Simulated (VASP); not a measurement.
# Honeycomb SnS bilayer, AA': relaxation and electronic structure, part 2 of 3

How does honeycomb SnS bilayer, AA' behave as a surface?

VASP 6.6.1; PBEsol with D3(BJ); plane waves and PAW (S, Sn).

So far. Step 3 (Going on with the relaxation): The run ended after 2 ionic steps, 0.000 eV below its first step, once forces and stress met EDIFFG = -0.02.

**4. Potential and states of the slab**

A static run writes the electrostatic potential without exchange and correlation (LVHAR), which is flat in the vacuum and gives the level to count from. The dipole correction cancels the field that unlike faces would set up across the vacuum.

INCAR reads:

```
SYSTEM = SnS
PREC = Normal
ENCUT = 340
EDIFF = 1E-06
NELM = 120
ISMEAR = -1
SIGMA = 0.05
LREAL = .FALSE.
ALGO = Fast
GGA = PS
IVDW = 12
NBANDS = 24
LORBIT = 11
LWAVE = .FALSE.
LCHARG = .TRUE.
IDIPOL = 3
LDIPOL = .TRUE.
DIPOL = 0.5 0.5 0.5
LVHAR = .TRUE.
LVACPOTAV = .TRUE.
LELF = .TRUE.
NEDOS = 1500
```

POSCAR reads:

```
SnS
1.0
    3.6216703166      0.0000000000      0.0000000000
   -1.8108351583      3.1364584983      0.0000000000
    0.0000000000      0.0000000000     23.9200000000
S Sn
2 2
Direct
    0.6666666667      0.3333333333      0.3623155210
    0.3333333333      0.6666666667      0.5750120978
    0.3333333333      0.6666666667      0.4248299032
    0.6666666667      0.3333333333      0.6378424778
```

KPOINTS reads:

```
Automatic mesh
0
Gamma
12 12 1
0 0 0
```

PAW data sets: S and Sn (PBE family, release 64).

On the command line:

```sh
$ mpirun -np 2 vasp_std
```

The log of the run:

```text
[banner, memory and clock lines left out]
running    2 mpi-ranks, on    1 nodes
 distrk:  each k-point on    2 cores,    1 groups
 distr:  one band on    1 cores,    2 groups

 POSCAR found type information on POSCAR S Sn
 POSCAR found :  2 types and       4 ions
 [... a notice as in an earlier step ...]

 LDA part: xc-table for (Slater+PW92), standard interpolation
 POSCAR, INCAR and KPOINTS ok, starting setup
 FFT: planning ... GRIDC
 FFT: planning ... GRID_SOFT
 FFT: planning ... GRID
 WAVECAR not read
 entering main loop
       N       E                     dE             d eps       ncg     rms          rms(c)
DAV:   1     0.973225654229E+02    0.97323E+02   -0.50204E+03   912   0.429E+02
DAV:   2    -0.597753833377E+01   -0.10330E+03   -0.97879E+02  1296   0.104E+02
DAV:   3    -0.187657144268E+02   -0.12788E+02   -0.12602E+02  1168   0.398E+01
DAV:   4    -0.190993720991E+02   -0.33366E+00   -0.33343E+00  1184   0.795E+00
DAV:   5    -0.191078320386E+02   -0.84599E-02   -0.84597E-02  1296   0.126E+00    0.860E+00
RMM:   6    -0.184781319544E+02    0.62970E+00   -0.63486E-01  1123   0.240E+00    0.603E+00
RMM:   7    -0.184086219009E+02    0.69510E-01   -0.15439E-01  1021   0.136E+00    0.179E+00
RMM:   8    -0.183957569031E+02    0.12865E-01   -0.42114E-02  1239   0.852E-01    0.263E-01
RMM:   9    -0.183936239414E+02    0.21330E-02   -0.60218E-03  1197   0.383E-01    0.964E-02
RMM:  10    -0.183937645504E+02   -0.14061E-03   -0.15465E-03  1283   0.194E-01    0.981E-02
RMM:  11    -0.183937999764E+02   -0.35426E-04   -0.29547E-04  1331   0.821E-02    0.855E-02
RMM:  12    -0.183938616077E+02   -0.61631E-04   -0.15404E-04  1206   0.449E-02    0.175E-01
RMM:  13    -0.183938477453E+02    0.13862E-04   -0.32733E-05  1230   0.235E-02    0.644E-02
RMM:  14    -0.183938685923E+02   -0.20847E-04   -0.91917E-06  1246   0.130E-02    0.787E-03
RMM:  15    -0.183939438703E+02   -0.75278E-04   -0.25742E-05  1272   0.162E-02    0.867E-02
RMM:  16    -0.183939555399E+02   -0.11670E-04   -0.32116E-06  1145   0.598E-03    0.429E-02
RMM:  17    -0.183939706380E+02   -0.15098E-04   -0.41680E-06  1226   0.699E-03    0.160E-02
RMM:  18    -0.183939773099E+02   -0.66719E-05   -0.42910E-07  1059   0.246E-03    0.955E-03
RMM:  19    -0.183939895827E+02   -0.12273E-04   -0.65897E-07  1101   0.250E-03    0.154E-03
RMM:  20    -0.183939928870E+02   -0.33043E-05   -0.14648E-07   963   0.999E-04    0.729E-04
RMM:  21    -0.183939972271E+02   -0.43401E-05   -0.12695E-07  1000   0.109E-03    0.168E-03
RMM:  22    -0.183939990114E+02   -0.17843E-05   -0.20590E-08   814   0.617E-04    0.869E-04
RMM:  23    -0.183940002594E+02   -0.12480E-05   -0.14622E-08   813   0.640E-04    0.586E-04
RMM:  24    -0.183940010065E+02   -0.74708E-06   -0.15850E-08   804   0.574E-04
|                                                                             |
|           W    W    AA    RRRRR   N    N  II  N    N   GGGG   !!!           |
|           W    W   A  A   R    R  NN   N  II  NN   N  G    G  !!!           |
|           W    W  A    A  R    R  N N  N  II  N N  N  G       !!!           |
|           W WW W  AAAAAA  RRRRR   N  N N  II  N  N N  G  GGG   !            |
|           WW  WW  A    A  R   R   N   NN  II  N   NN  G    G                |
|           W    W  A    A  R    R  N    N  II  N    N   GGGG   !!!           |
|                                                                             |
|     Did not find any points to average over, which means that no vacuum     |
|     field-free region was found. Please increase the size of  your cell     |
|     in the dimension of the dipole correction to obtain accurate            |
|     workfunction values.                                                    |
|                                                                             |

   1 F= -.19171582E+02 E0= -.19171582E+02  d E =-.988210E-06
```

Run time: 37 s. Hardware: 2 MPI ranks of Intel Xeon Platinum 8488C (Sapphire Rapids), shared host; peak memory 0.35 GiB.

Parts of OUTCAR (step 4):

```text
  LATTYP: Found a hexagonal cell.
 ALAT       =     3.6216703166
 C/A-ratio  =     6.6046873152

The static configuration has the point symmetry C_3v.

 Found     19 irreducible k-points:

   k-points           NKPTS =     19   k-points in BZ     NKDIM =     19   number of bands    NBANDS=     24

   dimension x,y,z NGX =    16 NGY =   16 NGZ =  108
   dimension x,y,z NGXF=    32 NGYF=   32 NGZF=  216

   ENCUT  =  340.0 eV  24.99 Ry    5.00 a.u.   5.45  5.45 35.96*2*pi/ulx,y,z

   NELECT =      20.0000    total number of electrons

 dipolmoment           0.000000      0.000000     -0.105274 electrons x Angstroem

 E-fermi :  -1.4749

 k-point     1 :       0.0000    0.0000    0.0000
  band No.  band energies     occupation
    ...
      6      -3.3596      2.00000
      7      -3.3596      2.00000
      8      -2.6085      2.00000
      9      -2.6085      2.00000
     10      -2.4386      2.00000
     11       0.0331      0.00000
     12       1.0991      0.00000
     13       2.3844      0.00000
     14       2.8776      0.00000
     15       2.8776      0.00000
    ...

 k-point     2 :       0.0833    0.0000    0.0000
  band No.  band energies     occupation
    ...
      6      -3.6705      2.00000
      7      -3.4572      2.00000
      8      -3.1071      2.00000
      9      -2.7068      2.00000
     10      -2.3449      2.00000
     11       0.3845      0.00000
     12       1.4216      0.00000
     13       2.4043      0.00000
     14       2.5636      0.00000
     15       2.9324      0.00000
    ...

 Edisp (eV)   -0.77758

  Total      -0.00837    -0.00837     0.05869     0.00000     0.00000     0.00000
  in kB      -0.04935    -0.04935     0.34608     0.00000     0.00000     0.00000
  external pressure =        0.08 kB  Pullay stress =        0.00 kB

  energy-cutoff  :      340.00
  volume of cell :      271.71
      direct lattice vectors                 reciprocal lattice vectors
     3.621670317  0.000000000  0.000000000     0.276115690  0.159415468  0.000000000
    -1.810835158  3.136458498  0.000000000     0.000000000  0.318830936  0.000000000
     0.000000000  0.000000000 23.920000000     0.000000000  0.000000000  0.041806020

 POSITION                                       TOTAL-FORCE (eV/Angst)
 -----------------------------------------------------------------------------------
      1.81084      1.04549      8.66659        -0.000000      0.000000     -0.014662
     -0.00000      2.09097     13.75429        -0.000000      0.000000      0.012321
     -0.00000      2.09097     10.16193         0.000000      0.000000     -0.001017
      1.81084      1.04549     15.25719         0.000000      0.000000      0.003359
 -----------------------------------------------------------------------------------
    total drift:                                0.000010      0.000018     -0.002530

  FREE ENERGIE OF THE ION-ELECTRON SYSTEM (eV)
  ---------------------------------------------------
  free  energy   TOTEN  =       -19.1715822053 eV

  energy  without entropy=      -19.1715812171  energy(sigma->0) =      -19.17158171

 vacuum level on the upper side and lower side of the slab         2.634         4.311

 total charge
# of ion       s       p       d       tot
------------------------------------------
    1        1.360   2.308   0.000   3.668
    2        1.364   2.301   0.000   3.666
    3        1.526   1.334   0.166   3.026
    4        1.527   1.332   0.163   3.022
--------------------------------------------------
tot          5.778   7.275   0.328  13.381

[... 2 parts as in an earlier step ...]

[... 6 further parts left out ...]
```

Numbers from this step:

```
electronic cycles                                 : 24
dipole moment                                     : 0, 0, -0.1053 e·Å
vacuum levels                                     : 2.634, 4.311 eV
ionisation potentials of the upper and lower face : 4.761, 6.438 eV
electron affinities of the upper and lower face   : 3.541, 5.218 eV
least direct gap on the k-mesh                    : 1.673 eV
```

The density of states has structure finer than the step of the table below, so its rows give means over 1 eV, whole bins alone (the curve runs from -12.0 to 9.16 eV). Peaks (eV: height): total -1.3: 6.43, 7.4: 5.70, 7.8: 5.80, 8.9: 6.72; S s -11.7: 1.55, -6.7: 0.402, -5.8: 0.453; S p -3.1: 1.69, -2.4: 1.93, -1.6: 1.72, -1.3: 1.97; Sn s -6.7: 1.82, -6.3: 1.48, -5.8: 1.66, -1.3: 0.792; Sn p 4.3: 1.64, 4.8: 1.84, 5.1: 2.06, 5.8: 1.56.

Means over bins of 0.072 eV. The density of states by energy, zero at the valence-band top; means over each step; values in states/eV/cell:

```tsv
energy (eV)	total	S s	S p	Sn s	Sn p	Sn d
-11	0.165	0.107	9.7e-4	0.00203	0.00964	0.00296
-10	0	0	0	0	0	0
-9	0	0	0	0	0	0
-8	5.5e-4	4.3e-6	7.9e-5	2.8e-4	2.8e-5	0
-7	2.04	0.145	0.244	1.04	0.0602	0.0127
-6	1.97	0.165	0.226	1.01	0.0523	0.0137
-5	0.0178	1.8e-4	0.00496	6.3e-4	0.00417	4.3e-4
-4	1.72	0.0244	0.514	0.0479	0.392	0.0333
-3	2.94	0.0401	1.00	0.0662	0.605	0.0752
-2	2.86	0.0134	1.14	0.0805	0.488	0.0890
-1	2.83	0.00606	0.944	0.304	0.527	0.0485
0	1.65	0.0114	0.513	0.215	0.335	0.0129
1	0.557	0.00642	0.102	0.0194	0.124	0.0365
2	2.01	0.0274	0.361	0.107	0.476	0.117
3	1.78	0.0340	0.250	0.134	0.493	0.0733
4	3.20	0.0678	0.365	0.0979	1.04	0.134
5	3.93	0.0643	0.385	0.0486	1.57	0.116
6	2.82	0.0123	0.163	0.0153	0.618	0.143
7	3.37	0.0158	0.101	0.00937	0.182	0.280
8	4.33	0.0263	0.166	0.0144	0.184	0.377
```

The planar average of the electrostatic potential oscillates, so the rows of the table below give means over windows of 1 Å about each position, cut where the curve ends. Its maxima inside the range that stand out by 2 % of the span (Å: eV): 2.9: 5.79, 9.4: -6.25, 12.2: 4.36, 14.5: -6.91. Its minima: 8.7: -10.2, 10.1: -9.20, 13.8: -10.9, 15.2: -9.91.

Zero at the Fermi level. Table of planar average of the electrostatic potential by height; means over each step:

```tsv
height (Å)	planar average of the electrostatic potential (eV)
0	5.51
1	5.79
2	5.79
3	5.79
4	5.79
5	5.79
6	5.77
7	5.46
8	-0.641
9	-8.38
10	-8.35
11	-1.98
12	4.07
13	-0.295
14	-9.26
15	-8.91
16	-3.72
17	3.36
18	4.05
19	4.11
20	4.11
21	4.11
22	4.11
23	4.11
```

Density of states in the PAW spheres, an atom over height of the layer and energy from the Fermi level.

Ten even steps from '0' (0.00 states/eV) to '9' (1.63 states/eV), each cell a mean:
```
0000
0000
0000
4410
3400
2100
3167
4233
2121
4231
3321
3332
0032
0043
0000
0000
0000
0100
3800
1601
0039
0015
```
Columns: height of the layer (Å) from 8.7 to 15.3 (not evenly spaced); rows upwards: energy from the Fermi level (eV) from -7.9 to 0.5.

ELF in the ca plane at fractional y = 0.333, with atoms of S and Sn within 0.2 Å of it. It is the smooth field of the valence electrons, not physical close to the nuclei.

Ten even steps from '0' (0.00) to '9' (0.98), each cell a mean:
```
00000000000000135788887543431001234556789998
00000000000000257898778631110000012357899999
00000000000000457997457631000000001367899999
00000000000000367998567631000000001367899999
00000000000001336888887632221000123457899999
00000000000000112467776555653002456655677765
00000000000000000112233468884103677754333221
00000000000000000001123478985103677764221110
00000000000000001235555557774002567654455543
```
Columns run along c (16.0 Å, from fractional 0.06 to 0.73 of the cell), rows up along a (3.6 Å). Atoms in or near the plane, at fractional coordinates: S at (0.36, 0.67), Sn at (0.64, 0.67).

Electrostatic potential energy in the ca plane at fractional y = 0.333, with atoms of S and Sn within 0.2 Å of it. With pseudopotentials it is smooth inside the atoms' cores, unlike the true potential.

Ten even steps from '0' (-36 eV) to '9' (4 eV), each cell a mean:
```
99999999999999999986678888999999998863336899
99999999999999999840016889999999998620013689
99999999999999999810003899999999998510002589
99999999999999999820004899999999998520002589
99999999999999999963147888999999998742124799
99999999999999999998888777899999988875567899
99999999999999999999987656799999988888888999
99999999999999999999987545799999887888889999
99999999999999999999888666899999988887778999
```
Columns run along c (16.0 Å, from fractional 0.06 to 0.73 of the cell; values clipped at the 3rd and 97th percentile), rows up along a (3.6 Å). Atoms in or near the plane, at fractional coordinates: S at (0.36, 0.67), Sn at (0.64, 0.67).

Valence density in the ca plane at fractional y = 0.333, with atoms of S and Sn within 0.2 Å of it. It is the smooth field of the valence electrons, not physical close to the nuclei.

Ten steps, logarithmic in the rise over the least value, from '0' (-0.1 e/Å³) to '9' (1.0 e/Å³), each cell a mean:
```
44444444444444445678988766554444566777777654
44444444444444445799999765544444556666567765
44444444444444446899799765544444455664057765
44444444444444446899999765544444456665467765
44444444444444445789998765554444556776677654
44444444444444444567887766654445667777666554
44444444444444444455666666655445677776655544
44444444444444444455566666655455678776655444
44444444444444444556777666655445677776665544
```
Columns run along c (16.0 Å, from fractional 0.06 to 0.73 of the cell), rows up along a (3.6 Å). Atoms in or near the plane, at fractional coordinates: S at (0.36, 0.67), Sn at (0.64, 0.67).

The map of layer states is cut here 0.5 eV above the Fermi level, so it leaves out the states above that.

The vacuum level lies 4.76 eV above the highest filled level at the upper face; the two faces differ by 1.68 eV, the step that the slab's dipole of -0.105 e·Å makes.

VASP counts the dipole in electrons times Å, so a positive number points the physical dipole along −c.

The program found no field-free point at its default tolerance, but its printed level agrees with the flat part of the planar average.

**5. The slab in a field, field -0.1**

A field across the slab, with the atoms held, gives the electronic response: the dipole changes linearly with the field, and the energy has a linear term from the slab's own dipole and a quadratic one from its polarisability.

INCAR reads:

```
SYSTEM = SnS
PREC = Normal
ENCUT = 340
EDIFF = 1E-06
NELM = 120
ISMEAR = -1
SIGMA = 0.05
LREAL = .FALSE.
ALGO = Fast
GGA = PS
IVDW = 12
NBANDS = 16
LORBIT = 11
LWAVE = .FALSE.
LCHARG = .FALSE.
KPAR = 2
IDIPOL = 3
LDIPOL = .TRUE.
DIPOL = 0.5 0.5 0.5
EFIELD = -0.1
LVHAR = .TRUE.
```

POSCAR is that of step 4.

KPOINTS is that of step 4.

On the command line:

```sh
$ mpirun -np 2 vasp_std
```

The log of the run:

```text
[... set-up lines as in an earlier step ...]
 entering main loop
       N       E                     dE             d eps       ncg     rms          rms(c)
DAV:   1     0.112575510348E+03    0.11258E+03   -0.52932E+03   608   0.643E+02
DAV:   2    -0.398357714563E+01   -0.11656E+03   -0.11111E+03   896   0.141E+02
DAV:   3    -0.188339748329E+02   -0.14850E+02   -0.14686E+02   832   0.595E+01
DAV:   4    -0.192330165572E+02   -0.39904E+00   -0.39840E+00   848   0.119E+01
DAV:   5    -0.192427838144E+02   -0.97673E-02   -0.97594E-02   856   0.183E+00    0.851E+00
RMM:   6    -0.184777865971E+02    0.76500E+00   -0.12736E+00   691   0.434E+00    0.593E+00
RMM:   7    -0.184113178310E+02    0.66469E-01   -0.19315E-01   703   0.223E+00    0.207E+00
RMM:   8    -0.184072259089E+02    0.40919E-02   -0.57254E-02   784   0.133E+00    0.212E-01
RMM:   9    -0.184066093820E+02    0.61653E-03   -0.11262E-02   775   0.643E-01    0.111E-01
RMM:  10    -0.184067931108E+02   -0.18373E-03   -0.28288E-03   805   0.345E-01    0.585E-02
RMM:  11    -0.184069220993E+02   -0.12899E-03   -0.77770E-04   826   0.168E-01    0.458E-02
RMM:  12    -0.184069726472E+02   -0.50548E-04   -0.18348E-04   742   0.799E-02    0.475E-02
RMM:  13    -0.184069898263E+02   -0.17179E-04   -0.54229E-05   809   0.416E-02    0.132E-02
RMM:  14    -0.184070691791E+02   -0.79353E-04   -0.37913E-05   766   0.288E-02    0.110E-02
RMM:  15    -0.184070823654E+02   -0.13186E-04   -0.10818E-05   712   0.155E-02    0.128E-02
RMM:  16    -0.184071069075E+02   -0.24542E-04   -0.59225E-06   641   0.934E-03    0.516E-03
RMM:  17    -0.184071211845E+02   -0.14277E-04   -0.38635E-06   659   0.788E-03    0.198E-03
RMM:  18    -0.184071300658E+02   -0.88813E-05   -0.98473E-07   545   0.433E-03    0.173E-03
RMM:  19    -0.184071388845E+02   -0.88187E-05   -0.85263E-07   572   0.312E-03    0.185E-03
RMM:  20    -0.184071429920E+02   -0.41075E-05   -0.17306E-07   394   0.196E-03    0.926E-04
RMM:  21    -0.184071461356E+02   -0.31436E-05   -0.14605E-07   384   0.164E-03    0.306E-04
RMM:  22    -0.184071470484E+02   -0.91274E-06   -0.57927E-08   293   0.143E-03
   1 F= -.19184728E+02 E0= -.19184728E+02  d E =-.563169E-06
```

It took 22 s on 2 MPI ranks; peak memory 0.38 GiB.

OUTCAR, selected parts (step 5):

```text
   NELECT =      20.0000    total number of electrons

 dipolmoment           0.000000      0.000000     -0.157764 electrons x Angstroem

 E-fermi :  -1.4516

 k-point     1 :       0.0000    0.0000    0.0000
  band No.  band energies     occupation
    ...
      6      -3.3049      2.00000
      7      -3.3049      2.00000
      8      -2.6336      2.00000
      9      -2.6336      2.00000
     10      -2.4447      2.00000
     11       0.0996      0.00000
     12       1.0835      0.00000
     13       2.8361      0.00000
     14       3.5592      0.00000
     15       3.5799      0.00000
    ...

 Edisp (eV)   -0.77758

  Total       0.03442     0.03442     0.09664     0.00000    -0.00000     0.00000
  in kB       0.20295     0.20295     0.56984     0.00000    -0.00000     0.00000
  external pressure =        0.33 kB  Pullay stress =        0.00 kB

 POSITION                                       TOTAL-FORCE (eV/Angst)
 -----------------------------------------------------------------------------------
      1.81084      1.04549      8.66659        -0.000000      0.000000     -0.033546
     -0.00000      2.09097     13.75429         0.000000     -0.000000      0.001814
     -0.00000      2.09097     10.16193        -0.000000     -0.000000      0.017209
      1.81084      1.04549     15.25719        -0.000000     -0.000000      0.014524
 -----------------------------------------------------------------------------------
    total drift:                                0.000010      0.000018     -0.001685

  FREE ENERGIE OF THE ION-ELECTRON SYSTEM (eV)
  ---------------------------------------------------
  free  energy   TOTEN  =       -19.1847282472 eV

  energy  without entropy=      -19.1847276840  energy(sigma->0) =      -19.18472797

 vacuum level on the upper side and lower side of the slab         3.359         3.569

[... 8 parts as in an earlier step ...]

[... 9 further parts left out ...]
```

Numbers from this step:

```
electronic cycles              : 22
free energy (TOTEN)            : -19.18 eV
Fermi energy                   : -1.452 eV
dipole moment                  : 0, 0, -0.1578 e·Å
gap on the k-mesh              : 1.280 eV
least direct gap on the k-mesh : 1.742 eV
```

The planar average of the electrostatic potential oscillates, so the rows of the table below give means over windows of 2.77 Å about each position, cut where the curve ends. Its maxima inside the range that stand out by 2 % of the span (Å: eV): 6.4: 5.58, 9.4: -6.29, 12.2: 4.35, 14.5: -6.88. Its minima: 8.7: -10.3, 10.1: -9.24, 13.8: -10.9, 15.2: -9.88.

Zero at the Fermi level. Planar average of the electrostatic potential against height; means over each step:

```tsv
height (Å)	planar average of the electrostatic potential (eV)
1.39	5.11
4.16	5.39
6.93	4.13
9.70	-7.56
12.47	0.313
15.24	-6.47
18.01	4.05
20.78	4.54
23.55	4.76
```

Energy at zero smearing: -19.18473 eV.

(Part 2 of 3 ends here.)

[Lines on the potential files, build, host, timing and source positions are cut from VASP's logs without a mark.]

[Logs are printed without paths, hosts, clocks, repeated set-up lines and the standing remarks that a program may print on its own settings, such as how far it seeks lower states.]

[Hosts, paths, dates, database ids (printed as entryN), source tags and the programs' standing remarks are cut or masked in the printed files.]

[In band tables of VASP the shares of atoms and orbitals are scaled to a sum of 1 inside the atoms' spheres.]

[Runs that stopped without an error message from VASP are left out.]
